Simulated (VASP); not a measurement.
A convergence study with VASP on C (graphite): a few settings are varied, all else stays as given below, so the limit is that of these other settings. The cell's lengths are 1 % over those of the tabulated start and one atom is moved, so it is off equilibrium.

```
CELL_PARAMETERS angstrom
      1.24230    -2.15173     0.00000
      1.24230     2.15173     0.00000
      0.00000     0.00000     6.77710
ATOMIC_POSITIONS crystal
  C  0.00000 0.00000 0.25000
  C  0.00000 0.00000 0.75000
  C  0.33333 0.66667 0.25000
  C  0.69106 0.35772 0.75000
```

Method: PBE GGA, VASP's PBE PAW potentials (set 64) (plane waves; VASP 6.6.1). The last row used: 900 eV cut-off, 12×12×4 Γ-centred mesh, first-order Methfessel-Paxton smearing of 0.10 eV, potentials C_h.

Energies of different potentials or hybrids have different zeros.

```
setting                  E (eV/atom)  pressure (GPa)  largest force (eV/Å)  plane waves
-----------------------  -----------  --------------  --------------------  -----------
ENCUT = 300, POTCAR C        -9.2308          -19.67                 3.194          452
ENCUT = 400, POTCAR C        -9.1927           -5.97                 3.075          672
ENCUT = 520, POTCAR C        -9.1853           -3.74                 3.062          996
ENCUT = 700, POTCAR C        -9.1919           -4.32                 3.069         1589
ENCUT = 900, POTCAR C        -9.1944           -4.03                 3.062         2256
ENCUT = 300, POTCAR C_s      -9.1621           -3.70                 3.156          452
ENCUT = 400, POTCAR C_s      -9.1662           -2.93                 3.143          672
ENCUT = 520, POTCAR C_s      -9.1703           -2.82                 3.144          996
ENCUT = 700, POTCAR C_s      -9.1712           -2.69                 3.143         1589
ENCUT = 900, POTCAR C_s      -9.1715           -2.67                 3.143         2256
ENCUT = 300, POTCAR C_h      -8.6925          -73.90                 4.399          452
ENCUT = 400, POTCAR C_h      -8.8443          -50.13                 3.175          672
ENCUT = 520, POTCAR C_h      -9.0711          -25.16                 2.889          996
ENCUT = 700, POTCAR C_h      -9.1937           -7.85                 3.089         1589
ENCUT = 900, POTCAR C_h      -9.2023           -4.54                 3.054         2256
```

Left out are rungs that failed or repeat a setting and relaxations that didn't move; long series are thinned to 24 rows.

The compound is C in the graphite structure. The cell was not relaxed at this level, it is distorted from the ideal structure.
